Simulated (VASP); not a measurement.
Calculation: PBE GGA, VASP's PBE PAW potentials (set 64) (plane waves; VASP).

A VASP calculation is set up with these files.

### POSCAR
```
ZnS
1
   -0.0000000000     2.5582841700     2.5582841700
    2.5582841700     0.0000000000     2.5582841700
    2.5582841700     2.5582841700    -0.0000000000
Zn S
1 1
Direct
  0.0000000000   0.0000000000   0.0000000000
  0.2500000000   0.2500000000   0.2500000000
```

INCAR:
```
SYSTEM = ZnS
PREC = Accurate; ENCUT = 500; LREAL = F
LASPH = T
EDIFF = 1E-6; NELM = 100; ALGO = Normal
LMAXMIX = 4
ISMEAR = 0; SIGMA = 0.05
GGA = PE
IBRION = 2; NSW = 40; ISIF = 3
EDIFFG = -0.02; PSTRESS = 200
LWAVE = F; LCHARG = F
```

### KPOINTS
```
Automatic
0
Gamma
 9 9 9
```

POTCAR, in this order: Zn S (PBE.64 set). Program: vasp_std.

The run wrote:

### OSZICAR
```
       N       E                     dE             d eps       ncg     rms          rms(c)
DAV:   1     0.896287879162E+02    0.89629E+02   -0.91028E+03   910   0.172E+03
DAV:   2    -0.107807296940E+01   -0.90707E+02   -0.86387E+02   955   0.291E+02
DAV:   3    -0.687856691435E+01   -0.58005E+01   -0.57727E+01  1155   0.735E+01
DAV:   4    -0.694990390277E+01   -0.71337E-01   -0.71316E-01  1005   0.871E+00
DAV:   5    -0.695091360620E+01   -0.10097E-02   -0.10097E-02  1150   0.104E+00    0.979E+00
DAV:   6    -0.651290350803E+01    0.43801E+00   -0.10416E+00  1271   0.415E+01    0.729E+00
DAV:   7    -0.649156319447E+01    0.21340E-01   -0.47452E-01   930   0.735E+00    0.348E+00
DAV:   8    -0.649052599254E+01    0.10372E-02   -0.74635E-03  1119   0.149E+00    0.106E+00
DAV:   9    -0.649036546071E+01    0.16053E-03   -0.21438E-03   980   0.444E-01    0.113E-01
DAV:  10    -0.649042432939E+01   -0.58869E-04   -0.13801E-04  1108   0.152E-01    0.805E-02
DAV:  11    -0.649049264813E+01   -0.68319E-04   -0.76315E-05   935   0.119E-01    0.488E-02
DAV:  12    -0.649049165751E+01    0.99062E-06   -0.90303E-06  1420   0.816E-02
   1 F= -.23103042E+01 E0= -.23103042E+01  d E =-.231030E+01
       N       E                     dE             d eps       ncg     rms          rms(c)
DAV:   1    -0.647778191710E+01    0.12711E-01   -0.31067E-02  1085   0.466E+00    0.370E-01
DAV:   2    -0.647555242054E+01    0.22295E-02   -0.79245E-03  1090   0.329E+00    0.152E-01
DAV:   3    -0.647529356196E+01    0.25886E-03   -0.29346E-04  1107   0.273E-01    0.699E-02
DAV:   4    -0.647522624633E+01    0.67316E-04   -0.68049E-05  1105   0.131E-01    0.336E-02
DAV:   5    -0.647522127867E+01    0.49677E-05   -0.80573E-06  1370   0.504E-02    0.148E-02
DAV:   6    -0.647522030509E+01    0.97358E-06   -0.22067E-06   768   0.270E-02
   2 F= -.23102857E+01 E0= -.23102857E+01  d E =0.185014E-04
       N       E                     dE             d eps       ncg     rms          rms(c)
DAV:   1    -0.648450439791E+01   -0.92831E-02   -0.95032E-03  1080   0.259E+00    0.205E-01
DAV:   2    -0.648382611926E+01    0.67828E-03   -0.23707E-03  1090   0.177E+00    0.845E-02
DAV:   3    -0.648374356929E+01    0.82550E-04   -0.88515E-05  1052   0.136E-01    0.389E-02
DAV:   4    -0.648372047987E+01    0.23089E-04   -0.18851E-05  1080   0.696E-02    0.181E-02
DAV:   5    -0.648371791246E+01    0.25674E-05   -0.16044E-06   550   0.278E-02    0.810E-03
DAV:   6    -0.648371710216E+01    0.81030E-06   -0.22273E-06   789   0.167E-02
   3 F= -.23103475E+01 E0= -.23103475E+01  d E =-.432972E-04
```

**OUTCAR**
```
------------------------ aborting loop because EDIFF is reached ----------------------------------------
  FORCE on cell =-STRESS in cart. coord.  units (eV):
  Direction    XX          YY          ZZ          XY          YZ          ZX
  --------------------------------------------------------------------------------------
  Total        4.1799743      4.1799743      4.1799743      0.0000000     -0.0000000      0.0000000
  in kB      200.3165145    200.3165145    200.3165145      0.0000000     -0.0000000      0.0000000
  external PRESSURE =       0.3165145 kB  Pullay stress =     200.0000000 kB
  volume of cell :       33.43
      direct lattice vectors                 reciprocal lattice vectors
     0.000000000  2.556892566  2.556892566    -0.195549867  0.195549867  0.195549867
     2.556892566 -0.000000000  2.556892566     0.195549867 -0.195549867  0.195549867
     2.556892566  2.556892566 -0.000000000     0.195549867  0.195549867 -0.195549867
  FREE ENERGIE OF THE ION-ELECTRON SYSTEM (eV)
  ---------------------------------------------------
  free  energy   TOTEN  =        -6.4837171022 eV

  energy  without entropy=       -6.4837171022  energy(sigma->0) =       -6.48371710
  enthalpy is  TOTEN    =        -2.3103474808 eV   P V=        4.1733696214

 reached required accuracy - stopping structural energy minimisation
```
(Selected blocks of OUTCAR.)

File CONTCAR:
```
ZnS
   1.00000000000000
     0.0000000000000000    2.5568925661008741    2.5568925661008741
     2.5568925661008741   -0.0000000000000000    2.5568925661008741
     2.5568925661008741    2.5568925661008741   -0.0000000000000000
  Zn              S
     1     1
Direct
     0.0000000000000000    0.0000000000000000    0.0000000000000000
     0.2500000000000000    0.2500000000000000    0.2500000000000000
```

The compound is ZnS in the zinc blende structure. This run relaxes it under an external pressure of 20 GPa, where real ZnS takes the rock-salt structure, so the zinc blende cell here is a metastable one. Symmetry was kept, so distortions that lower it aren't found.
